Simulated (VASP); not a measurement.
ZrRh (space group Pm-3m): the measured cell of entry 1523941 of the Crystallography Open Database is

```yaml
crystal:
  lattice:
    - [3.25500, 0.00000, 0.00000]
    - [0.00000, 3.25500, 0.00000]
    - [0.00000, 0.00000, 3.25500]
  atoms:
    - { symbol: Rh, position: [0.00000, 0.00000, 0.00000] }
    - { symbol: Zr, position: [0.50000, 0.50000, 0.50000] }
```

The numbers are results of LDA (Ceperley-Alder, Perdew-Zunger), VASP's LDA PAW potentials (set 64) (plane waves; VASP), not measurements. Numerical set-up: 400 eV cut-off, 13×13×13 Γ-centred mesh, tetrahedra with Blöchl corrections, potentials Rh_pv Zr_sv.

The calculation is for a static lattice at zero pressure; the measurement, whose temperature isn't given here, holds thermal and zero-point expansion. The entry's conditions were not checked, so it may have been measured under pressure.

### Question
How far does the relaxed conventional cell lie from the measured one?

### Answer

```
             measured  computed  difference
-----------  --------  --------  ----------
a (Å)           3.255     3.227      -0.9 %
V (Å³/atom)     17.24     16.80      -2.6 %
```

The structure comes from a measured ZrRh entry (Pm-3m) of the Crystallography Open Database, whose conditions weren't checked. It was relaxed first. Symmetry was kept, so distortions that lower it aren't found. The electron count is odd and the run is not spin-polarised, which forces a metal.
